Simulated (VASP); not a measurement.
# CoGe (R-3m) in VASP: single point with PBEsol

Aim: the single point of CoGe with PBEsol.

Program: VASP 6.6.1. These are calculated values, not measurements. Logs are shortened: lines on timing, memory, paths and dates and some standing lists are left out, and cuts for length are marked.

## (1) The cell of the first run

Symmetry: R-3m, No. 166, trigonal system. Conventional cell: a = 2.791 Å, b = 2.791 Å, c = 10.911 Å, α = 90.00°, β = 90.00°, γ = 120.00°. Co (site symmetry -3m) has 6 Ge at 2.43 Å and 6 Co at 2.79 Å within 3.2 Å. Ge (site symmetry -3m) has 6 Co at 2.43 Å and 6 Ge at 2.79 Å within 3.2 Å.

## (2) Single point, PBEsol, collinear spin, ferromagnetic start

File INCAR:

```
  ALGO = Fast
  EDIFF = 1E-6
  ENCUT = 520
  GGA = PS
  ISIF = 2
  ISMEAR = 0
  ISPIN = 2
  LASPH = T
  LCHARG = F
  LMAXMIX = 4
  LORBIT = 11
  LREAL = F
  LWAVE = F
  MAGMOM = 0.81 0.01
  NBANDS = 22
  NELM = 150
  NUPDOWN = 0.75
  PREC = Accurate
  SIGMA = 0.1
```

File KPOINTS:

```
k-points
0
Gamma
  18 18 18
```

File POSCAR:

```
CoGe
1.0
   -1.4418352157     -1.4418352157     -3.4155250292
   -1.4418352157     -3.4155250292     -1.4418352157
   -3.4155250292     -1.4418352157     -1.4418352157
Co Ge
1 1
Direct
    0.0000000000      0.0000000000      0.0000000000
    0.5000000000      0.5000000000      0.5000000000
```

Potentials or basis: VASP PAW PBE potentials, release 64 (Co, Ge_d).

On the command line:

```sh
> cat potpaw_PBE.64/Co/POTCAR potpaw_PBE.64/Ge_d/POTCAR > POTCAR
> mpirun -np 1 vasp_std > vasp.out
```

OUTCAR:

```text
EDIFF = 1E-6
   ENCUT = 520
   GGA = PS
   ISIF = 2
   ISMEAR = 0
   ISPIN = 2
   LASPH = T
   LORBIT = 11
   LREAL = F
   NELM = 150
   NUPDOWN = 0.75
   PREC = Accurate

 ion  position               nearest neighbor table
   1  0.000  0.000  0.000-   2 2.43   2 2.43   2 2.43   2 2.43   2 2.43   2 2.43
   2  0.500  0.500  0.500-   1 2.43   1 2.43   1 2.43   1 2.43   1 2.43   1 2.43

  LATTYP: Found a trigonal (rhomboedric) cell.
 ALAT       =     3.9778874800
 COS(alpha) =     0.7538199755

  Lattice vectors:

 A1 = (  -1.4418352157,  -1.4418352157,  -3.4155250292)
 A2 = (  -1.4418352157,  -3.4155250292,  -1.4418352157)
 A3 = (  -3.4155250292,  -1.4418352157,  -1.4418352157)

Analysis of symmetry for initial positions (statically):
=====================================================================
 Subroutine PRICEL returns:
 Original cell was already a primitive cell.

 Routine SETGRP: Setting up the symmetry group for a
 trigonal (rhombohedral) supercell.

 Subroutine GETGRP returns: Found 12 space group operations
 (whereof 12 operations were pure point group operations)
 out of a pool of 12 trial point group operations.

The static configuration has the point symmetry D_3d.

Analysis of symmetry for dynamics (positions and initial velocities):
=====================================================================
 Subroutine PRICEL returns:
 Original cell was already a primitive cell.

 Routine SETGRP: Setting up the symmetry group for a
 trigonal (rhombohedral) supercell.

 Subroutine GETGRP returns: Found 12 space group operations
 (whereof 12 operations were pure point group operations)
 out of a pool of 12 trial point group operations.

The dynamic configuration has the point symmetry D_3d.

Analysis of structural, dynamic, and magnetic symmetry:
=====================================================================
 Subroutine PRICEL returns:
 Original cell was already a primitive cell.

 Routine SETGRP: Setting up the symmetry group for a
 trigonal (rhombohedral) supercell.

 Subroutine GETGRP returns: Found 12 space group operations
 (whereof 12 operations were pure point group operations)
 out of a pool of 12 trial point group operations.

The overall configuration has the point symmetry D_3d.

 Subroutine INISYM returns: Found 12 space group operations
 (whereof 12 operations are pure point group operations),
 and found     1 'primitive' translations

----------------------------------------------------------------------------------------

                                     Primitive cell

  volume of cell :      24.5382

  direct lattice vectors                    reciprocal lattice vectors
    -1.441835216 -1.441835216 -3.415525029     0.115971599  0.115971599 -0.390693630
    -1.441835216 -3.415525029 -1.441835216     0.115971599 -0.390693630  0.115971599
    -3.415525029 -1.441835216 -1.441835216    -0.390693630  0.115971599  0.115971599

  length of vectors
     3.977887480  3.977887480  3.977887480     0.423722003  0.423722003  0.423722003

  position of ions in fractional coordinates (direct lattice)
     0.000000000  0.000000000  0.000000000
     0.500000000  0.500000000  0.500000000

  ion indices of the primitive-cell ions
   primitive index   ion index
                 1           1
                 2           2

----------------------------------------------------------------------------------------

 KPOINTS: k-points

Automatic generation of k-mesh.
 Grid dimensions read from file:
 generate k-points for:   18   18   18

 Generating k-lattice:

  Cartesian coordinates                     Fractional coordinates (reciprocal lattice)
     0.006442867  0.006442867 -0.021705202     0.055555556  0.000000000  0.000000000
     0.006442867 -0.021705202  0.006442867     0.000000000  0.055555556  0.000000000
    -0.021705202  0.006442867  0.006442867     0.000000000  0.000000000  0.055555556

  Length of vectors
     0.023540111  0.023540111  0.023540111

  Shift w.r.t. Gamma in fractional coordinates (k-lattice)
     0.000000000  0.000000000  0.000000000

 Subroutine IBZKPT returns following result:
 ===========================================

 Found    580 irreducible k-points:

 Following reciprocal coordinates:
            Coordinates               Weight
  0.000000  0.000000  0.000000      1.000000
  0.055556  0.000000  0.000000      6.000000
  0.111111  0.000000  0.000000      6.000000
  0.166667  0.000000  0.000000      6.000000
  0.222222  0.000000  0.000000      6.000000
  0.277778 -0.000000 -0.000000      6.000000
[... 16 lines left out ...]
 -0.277778  0.055556  0.000000     12.000000
 -0.222222  0.055556  0.000000     12.000000
 [... further k-points ...]
   k-points           NKPTS =    580   k-points in BZ     NKDIM =    580   number of bands    NBANDS=     22
   number of dos      NEDOS =    301   number of ions     NIONS =      2
   total plane-waves  NPLWV =  27000
   dimension x,y,z NGX =    30 NGY =   30 NGZ =   30
   dimension x,y,z NGXF=    60 NGYF=   60 NGZF=   60
   ions per type =               1   1
   NGX,Y,Z   is equivalent  to a cutoff of  12.54, 12.54, 12.54 a.u.
   NGXF,Y,Z  is equivalent  to a cutoff of  25.08, 25.08, 25.08 a.u.
 SYSTEM =  unknown system
   PREC   = accura    normal or accurate (medium, high low for compatibility)
   ISTART =      0    job   : 0-new  1-cont  2-samecut
   ICHARG =      2    charge: 1-file 2-atom 10-const
   ISPIN  =      2    spin polarized calculation?
   LNONCOLLINEAR =      F non collinear calculations
   LSORBIT =      F    spin-orbit coupling
   LASPH  =      T    aspherical Exc in radial PAW
   ENCUT  =  520.0 eV  38.22 Ry    6.18 a.u.   7.40  7.40  7.40*2*pi/ulx,y,z
   NELM   =    150;   NELMIN=  2; NELMDL= -5     # of ELM steps
   EDIFF  = 0.1E-05   stopping-criterion for ELM
   LREAL  =      F    real-space projection
   EDIFFG = 0.1E-04   stopping-criterion for IOM
   NSW    =      0    number of steps for IOM
   IBRION =     -1    ionic relax: 0-MD 1-quasi-New 2-CG
   NFREE  =      0    steps in history (QN), initial steepest desc. (CG)
   ISIF   =      2    stress and relaxation
   ISYM   =      2    0-nonsym 1-usesym 2-fastsym
   POTIM  = 0.5000    time-step for ionic-motion
   TEBEG  =    0.0;   TEEND  =   0.0 temperature during run
   PSTRESS=    0.0 pullay stress
   NELECT =      23.0000    total number of electrons
   NUPDOWN=       0.7500    fix difference up-down
   EMIN   =  10.00;   EMAX   =-10.00  energy-range for DOS
   EFERMI =   0.00;   METHOD = LEGACY
   ISMEAR =     0;   SIGMA  =   0.10  broadening in eV -4-tet -1-fermi 0-gaus
   EFERMI_NEDOS =   21; number of points for ismear=-14 and -15
   IALGO  =     68    algorithm
   IMIX   =      4    mixing-type and parameters
     AMIX     =   0.40;   BMIX     =  1.00
     AMIX_MAG =   1.60;   BMIX_MAG =  1.00
  volume/ion in A,a.u.               =      12.27        82.80
  Fermi-wavevector in a.u.,A,eV,Ry     =   1.602150  3.027624 34.924581  2.566884
  Thomas-Fermi vector in A             =   2.699016
   LORBIT       =     11    0 simple, 1 ext, 2 COOP (PROOUT), +10 PAW based schemes
   GGA     = PS    functional components
   LHFCALC =     F    Hartree Fock is set to
   AEXX    =    0.0000 exact exchange contribution
   IVDW    =     0    specifies the selected vdW correction
   LEPSILON=     F    determine dielectric tensor
   LRPA    =     F    only Hartree local field effects (RPA)
 spin polarized calculation
 RMM-DIIS sequential band-by-band and
 Gauss-broadening in eV      SIGMA  =   0.10
  energy-cutoff  :      520.00
  volume of cell :       24.54
 maximum number of plane-waves:       679
 NGX is ok and might be reduce to    30
   NGX = 15   NGY = 15   NGZ = 15

 number of electron      23.0000007 magnetization       0.7500512

 Free energy of the ion-electron system (eV)
  ---------------------------------------------------
  ext. energy  EPLUGINS =         0.00000000
  ---------------------------------------------------
  free energy    TOTEN  =       -12.79898758 eV

  energy without entropy =      -12.79060893  energy(sigma->0) =      -12.79479826

 E-fermi :  10.0698     XC(G=0): -13.3099

 val. band max:       10.4337898909   @ k =   0.5000  -0.0000  -0.0000
 cond. band min:      10.0699105082   @ k =  -0.1111   0.3333   0.1111
 fundamental gap:     -0.3638793827
 Fermi energy:        10.4399713437

 spin component 1

 k-point     1 :       0.0000    0.0000    0.0000
  band No.  band energies     occupation
      1     -14.4530      1.00000
      2     -14.4530      1.00000
      3     -14.3663      1.00000
      4     -14.2800      1.00000
      5     -14.2800      1.00000
      6      -3.7038      1.00000
[... 14 lines left out ...]
     21      29.8467      0.00000
     22      29.8468      0.00000

 k-point     2 :       0.0556    0.0000    0.0000
  band No.  band energies     occupation
      1     -14.4541      1.00000
      2     -14.4481      1.00000
      3     -14.3629      1.00000
      4     -14.2827      1.00000
      5     -14.2805      1.00000
      6      -3.6202      1.00000
[... 14 lines left out ...]
     21      28.8339      0.00000
     22      29.2405      0.00000

 k-point     3 :       0.1111    0.0000    0.0000
  band No.  band energies     occupation
      1     -14.4577      1.00000
      2     -14.4338      1.00000
      3     -14.3525      1.00000
      4     -14.2905      1.00000
      5     -14.2819      1.00000
      6      -3.3698      1.00000
[... 14 lines left out ...]
     21      29.6022      0.00000
     22      30.9573      0.00000
[... 476 lines left out ...]
 k-point    23 :      -0.2778    0.0556    0.0000
  band No.  band energies     occupation
      1     -14.4851      1.00000
      2     -14.3473      1.00000
      3     -14.3398      1.00000
      4     -14.2928      1.00000
      5     -14.2778      1.00000
      6      -1.1869      1.00000
[... 14 lines left out ...]
     21      32.3132      0.00000
     22      36.5896      0.00000

 k-point    24 :      -0.2222    0.0556    0.0000
  band No.  band energies     occupation
      1     -14.4754      1.00000
      2     -14.3742      1.00000
      3     -14.3251      1.00000
      4     -14.3007      1.00000
      5     -14.2892      1.00000
      6      -1.9981      1.00000
[... 14 lines left out ...]
     21      32.0231      0.00000
     22      34.8326      0.00000

 [... further k-points ...]

 spin component 2

 k-point     1 :       0.0000    0.0000    0.0000
  band No.  band energies     occupation
      1     -14.4473      1.00000
      2     -14.4473      1.00000
      3     -14.3640      1.00000
      4     -14.2757      1.00000
      5     -14.2757      1.00000
      6      -3.6660      1.00000
[... 14 lines left out ...]
     21      30.0057      0.00000
     22      30.0085      0.00000

 k-point     2 :       0.0556    0.0000    0.0000
  band No.  band energies     occupation
      1     -14.4484      1.00000
      2     -14.4424      1.00000
      3     -14.3606      1.00000
      4     -14.2784      1.00000
      5     -14.2762      1.00000
      6      -3.5824      1.00000
[... 14 lines left out ...]
     21      29.0021      0.00000
     22      29.3832      0.00000

 k-point     3 :       0.1111    0.0000    0.0000
  band No.  band energies     occupation
      1     -14.4521      1.00000
      2     -14.4282      1.00000
      3     -14.3502      1.00000
      4     -14.2862      1.00000
      5     -14.2777      1.00000
      6      -3.3318      1.00000
[... 14 lines left out ...]
     21      29.6798      0.00000
     22      30.9954      0.00000
[... 476 lines left out ...]
 k-point    23 :      -0.2778    0.0556    0.0000
  band No.  band energies     occupation
      1     -14.4795      1.00000
      2     -14.3418      1.00000
      3     -14.3355      1.00000
      4     -14.2887      1.00000
      5     -14.2755      1.00000
      6      -1.1462      1.00000
[... 14 lines left out ...]
     21      32.3750      0.00000
     22      36.6361      0.00000

 k-point    24 :      -0.2222    0.0556    0.0000
  band No.  band energies     occupation
      1     -14.4698      1.00000
      2     -14.3688      1.00000
      3     -14.3208      1.00000
      4     -14.2982      1.00000
      5     -14.2852      1.00000
      6      -1.9586      1.00000
[... 14 lines left out ...]
     21      32.1280      0.00000
     22      34.8933      0.00000

 [... further k-points ...]

------------------------ aborting loop because EDIFF is reached ----------------------------------------

  FORCE on cell =-STRESS in cart. coord.  units (eV):
  Direction    XX          YY          ZZ          XY          YZ          ZX
  --------------------------------------------------------------------------------------
  -------------------------------------------------------------------------------------
  Total        0.3483112      0.3483112      0.3483112      0.2441233      0.2441233      0.2441233
  in kB       22.7423410     22.7423410     22.7423410     15.9395797     15.9395797     15.9395797
  external PRESSURE =      22.7423410 kB  Pullay stress =       0.0000000 kB

 VOLUME and BASIS-vectors are now :
 -----------------------------------------------------------------------------
  energy-cutoff  :      520.00
  volume of cell :       24.54
      direct lattice vectors                 reciprocal lattice vectors
    -1.441835216 -1.441835216 -3.415525029     0.115971599  0.115971599 -0.390693630
    -1.441835216 -3.415525029 -1.441835216     0.115971599 -0.390693630  0.115971599
    -3.415525029 -1.441835216 -1.441835216    -0.390693630  0.115971599  0.115971599

 POSITION                                       TOTAL-FORCE (eV/Angst)
 -----------------------------------------------------------------------------------
      0.00000      0.00000      0.00000         0.000000      0.000000     -0.000000
     -3.14960     -3.14960     -3.14960         0.000000     -0.000000      0.000000
 -----------------------------------------------------------------------------------
    total drift:                               -0.000000     -0.000000     -0.000000

  FREE ENERGIE OF THE ION-ELECTRON SYSTEM (eV)
  ---------------------------------------------------
  free  energy   TOTEN  =       -12.7989875818 eV

  energy  without entropy=      -12.7906089325  energy(sigma->0) =      -12.79479826

 total charge

# of ion       s       p       d       tot
------------------------------------------
    1        0.409   0.494   7.478   8.381
    2        1.129   1.254  10.128  12.510
--------------------------------------------------
tot          1.537   1.748  17.606  20.891

 magnetization (x)

# of ion       s       p       d       tot
------------------------------------------
    1        0.003   0.012   0.718   0.734
    2        0.009   0.003   0.001   0.012
--------------------------------------------------
tot          0.012   0.015   0.719   0.745
```

Run time: 23 min. Hardware: 1 thread of Oxide Virtual Turin-like, shared host; peak memory 0.54 GiB.

What came out:

* Free energy: -12.7990 eV
* Pressure: 2.3 GPa
* Net moment: 0.75 μB per cell
* Site moments: Co +0.73; Ge +0.01 μB
* Valence electrons inside the program's atomic spheres: Co 8.38; Ge 12.51

Caveat: the PAW data sets were made with another functional, which shifts forces and pressure a little; the total moment is fixed, so each spin has its own Fermi level and the state may be an excited one.
